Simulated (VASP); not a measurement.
All values below come from PBEsol GGA, VASP's PBE PAW potentials (set 64) (plane waves; VASP).

VASP ran on this input.

INCAR:
```
ALGO = Normal
EDIFF = 1E-6
ENCUT = 300
GGA = PS
ISIF = 2
ISMEAR = -1
LASPH = .TRUE.
LCHARG = .FALSE.
LMAXMIX = 6
LREAL = .FALSE.
LWAVE = .FALSE.
NELM = 100
PREC = Accurate
SIGMA = 0.1
SYSTEM = NbIr
```

File KPOINTS:
```
K-points
0
G
  9 9 7
0 0 0
```

File POSCAR:
```
NbIr
1
    2.8782300000     0.0000000000     0.0000000000
    0.0000000000     2.8782300000     0.0000000000
    0.0000000000     0.0000000000     3.8741500000
Nb Ir
1 1
Direct
  0.5000000000   0.5000000000   0.5000000000
  0.0000000000   0.0000000000   0.0000000000
```

POTCAR, in this order: Nb_sv Ir (PBE.64 set). Program: vasp_std.

At this cut-off the stress carries a Pulay error, which pulls relaxed volumes low. Unless said otherwise, spin-orbit coupling is left out, though it shifts the bands of the heavy elements here.

Q: Predict the energy per atom (σ→0), pressure, band gap (on the k-mesh).

A: 
```yaml
energy per atom (σ→0): -1052.8 kJ/mol-atom
band gap (on the k-mesh): none (metal, semimetal or under 0.01 eV)
pressure: -8.88 GPa
```

**OSZICAR**
```
...
DAV:   6    -0.220636499516E+02    0.10764E+01   -0.22836E+00  2290   0.167E+01    0.407E+00
DAV:   7    -0.219344876594E+02    0.12916E+00   -0.13164E+00  3120   0.942E+00    0.240E+00
DAV:   8    -0.218587176575E+02    0.75770E-01   -0.35862E-01  2690   0.537E+00    0.990E-01
DAV:   9    -0.218544654766E+02    0.42522E-02   -0.12286E-02  2000   0.123E+00    0.317E-01
DAV:  10    -0.218538419383E+02    0.62354E-03   -0.16080E-03  2964   0.408E-01    0.318E-02
DAV:  11    -0.218538376814E+02    0.42569E-05   -0.70139E-05  2634   0.756E-02    0.192E-02
DAV:  12    -0.218538382821E+02   -0.60064E-06   -0.79050E-06  2346   0.321E-02
   1 F= -.21853838E+02 E0= -.21823354E+02  d E =-.609685E-01
```

The structure comes from a computed database's NbIr entry (P4/mmm); how it stands against other phases isn't given here. The cell was not relaxed at this level. The run is one of a series of settings (GGA = PS, POTCAR Nb_sv Ir (PBE.64 set) against the base run), some of them coarse on purpose.
